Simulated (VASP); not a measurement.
Level of theory: exact exchange on PBE orbitals, VASP's PBE PAW potentials (set 64) (plane waves; VASP).

A VASP calculation is set up with these files.

### INCAR
```
LHFCALC=.TRUE.
ENCUT=500   ! plane-wave cut-off (eV)
PRECFOCK=Normal
AGGAC=0.0
LWAVE=.FALSE.
ALGO=Eigenval
LCHARG=.FALSE.
ISMEAR=0   ! Gaussian
SIGMA=0.01   ! width (eV)
EDIFF=1E-8   ! SCF stop (eV)
PREC=Normal
LASPH=.TRUE.   ! aspherical one-centre terms
GGA=PE   ! PBE
LREAL=.FALSE.   ! projection in real space or not
SYSTEM=LiF
NELM=1   ! most electronic steps
ALDAC=0.0
AEXX=1.0
ISYM=3
```

**KPOINTS**
```
Automatic mesh
0
Gamma
4 4 4
0 0 0
```

### POSCAR
```
LiF
1
    0.0000000000     1.9597660000     1.9597660000
    1.9597660000     0.0000000000     1.9597660000
    1.9597660000     1.9597660000     0.0000000000
Li F
1 1
Direct
  0.0000000000   0.0000000000   0.0000000000
  0.5000000000   0.5000000000   0.5000000000
```

POTCAR, in this order: Li_sv_GW F_GW_new (PBE.64 set). Program: vasp_std. Read from the step before: WAVECAR.

The run wrote:

OUTCAR:
```
 ion  position               nearest neighbor table
   1  0.000  0.000  0.000-   2 1.96   2 1.96   2 1.96   2 1.96   2 1.96   2 1.96
   2  0.500  0.500  0.500-   1 1.96   1 1.96   1 1.96   1 1.96   1 1.96   1 1.96
  LATTYP: Found a face centered cubic cell.
 ALAT       =     3.9195320000
 Subroutine PRICEL returns:
 Original cell was already a primitive cell.
 Subroutine GETGRP returns: Found 48 space group operations
The static configuration has the point symmetry O_h .
The dynamic configuration has the point symmetry O_h .
 Subroutine INISYM returns: Found 48 space group operations
 Subroutine IBZKPT returns following result:
 Found      8 irreducible k-points:

 Following reciprocal coordinates:
            Coordinates               Weight
  0.000000  0.000000  0.000000      1.000000
  0.250000  0.000000  0.000000      8.000000
  0.500000  0.000000  0.000000      4.000000
  0.250000  0.250000  0.000000      6.000000
  0.500000  0.250000  0.000000     24.000000
 -0.250000  0.250000  0.000000     12.000000
  0.500000  0.500000  0.000000      3.000000
 -0.250000  0.500000  0.250000      6.000000
 Subroutine IBZKPT_HF returns following result:
...
```

OSZICAR:
```
       N       E                     dE             d eps       ncg     rms          rms(c)
EIG:   1    -0.197449995822E+02   -0.19745E+02    0.00000E+00     0   0.000E+00
   1 F= -.19745000E+02 E0= -.19745000E+02  d E =-.396264E-22
```

OUTCAR:
```
------------------------ aborting loop because EDIFF is reached ----------------------------------------
  volume of cell :       15.05
      direct lattice vectors                 reciprocal lattice vectors
     0.000000000  1.959766000  1.959766000    -0.255132501  0.255132501  0.255132501
     1.959766000  0.000000000  1.959766000     0.255132501 -0.255132501  0.255132501
     1.959766000  1.959766000  0.000000000     0.255132501  0.255132501 -0.255132501
  FREE ENERGIE OF THE ION-ELECTRON SYSTEM (eV)
  ---------------------------------------------------
  free  energy   TOTEN  =       -19.7449995822 eV

  energy  without entropy=      -19.7449995822  energy(sigma->0) =      -19.74499958

  exchange ACFDT corr.  =         0.00000000  see jH, gK, PRB 81, 115126
```
(Selected blocks of OUTCAR.)

### OUTCAR
```
 val. band max:       -8.3547748260   @ k =   0.0000   0.0000   0.0000

 cond. band min:      14.5324335289   @ k =   0.0000   0.0000   0.0000


 Fermi energy:        -0.4138157348

 k-point     1 :       0.0000    0.0000    0.0000
  band No.  band energies     occupation
      1     -56.9953      2.00000
      2     -34.9099      2.00000
      3      -8.3551      2.00000
      4      -8.3548      2.00000
      5      -8.3548      2.00000
      6      14.5324      0.00000
      7      31.6198      0.00000
      8      31.5193      0.00000
      9      30.6279      0.00000

 k-point     2 :       0.2500    0.0000    0.0000
  band No.  band energies     occupation
      1     -56.9486      2.00000
      2     -34.6345      2.00000
      3     -10.1034      2.00000
      4      -8.5237      2.00000
      5      -8.5234      2.00000
      6      15.8887      0.00000
      7      24.2803      0.00000
      8      27.1578      0.00000
      9      27.1578      0.00000

 k-point     3 :       0.5000    0.0000    0.0000
  band No.  band energies     occupation
      1     -56.9044      2.00000
      2     -34.3436      2.00000
      3     -11.6931      2.00000
      4      -8.6915      2.00000
      5      -8.6912      2.00000
      6      16.0097      0.00000
      7      23.8492      0.00000
      8      25.1582      0.00000
      9      25.1582      0.00000

 k-point     4 :       0.2500    0.2500    0.0000
  band No.  band energies     occupation
      1     -56.9339      2.00000
      2     -34.5040      2.00000
      3     -10.0932      2.00000
      4      -9.0439      2.00000
      5      -9.0438      2.00000
      6      17.2699      0.00000
      7      24.1561      0.00000
      8      26.2676      0.00000
      9      27.7389      0.00000

 k-point     5 :       0.5000    0.2500    0.0000
  band No.  band energies     occupation
      1     -56.8893      2.00000
      2     -34.1638      2.00000
      3     -11.4181      2.00000
...
```

This step gives the exact-exchange energy on fixed PBE orbitals; it contains no correlation energy.

The compound is LiF in the rock salt structure. This cell is one point of a volume scan, at 0.92 of the reference volume. The k-mesh is coarse (spacing up to 0.69 per Å, 2π included), so the numbers may not be converged in it.
